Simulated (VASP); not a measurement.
```xyz
2
Lattice="1.7517 -3.0982 0.0000 1.7517 3.0982 0.0000 0.0000 0.0000 5.6922" Properties=species:S:1:pos:R:3 pbc="T T T"
Dy     1.7517     1.0327     1.4231
Dy     1.8229    -1.0327     4.2692
```

The base run (VASP): PBE GGA, plane waves, VASP's PBE PAW potentials (set 64). Numerical set-up: 400 eV cut-off, 11×11×6 Γ-centred mesh, first-order Methfessel-Paxton smearing of 0.10 eV, potentials Dy_3.

The 4f electrons are frozen in the core of the lanthanide potential, so the 4f levels and their magnetism are missing.

The base run took about 50 core-seconds. Times come from single runs on busy shared machines, so they are rough: good to a factor of about 2.

Pressures at a finite cut-off, here 400 eV, hold a Pulay part, which wasn't tested here.

| setting | cost over the base run | electronic steps | pressure (GPa) |
|---|---|---|---|
| GGA = PS | within a factor of 2 | 11 | -1.27 |
| IVDW = 13 | within a factor of 2 | 11 | -0.06 |
| base run | reference | 11 | 1.26 |
| IVDW = 11 | within a factor of 2 | 11 | -1.21 |
| GGA = 91 | within a factor of 2 | 11 | 0.94 |
| GGA = RE | within a factor of 2 | 12 | 2.63 |
| GGA removed, LMIXTAU = .TRUE., METAGGA = TPSS | about 6 times | 17 | 0.07 |

Left out are runs that failed, have no time on record or changed the cell.

The crystal is Dy metal in the hcp structure. The cell was not relaxed at this level, it is distorted from the ideal structure.
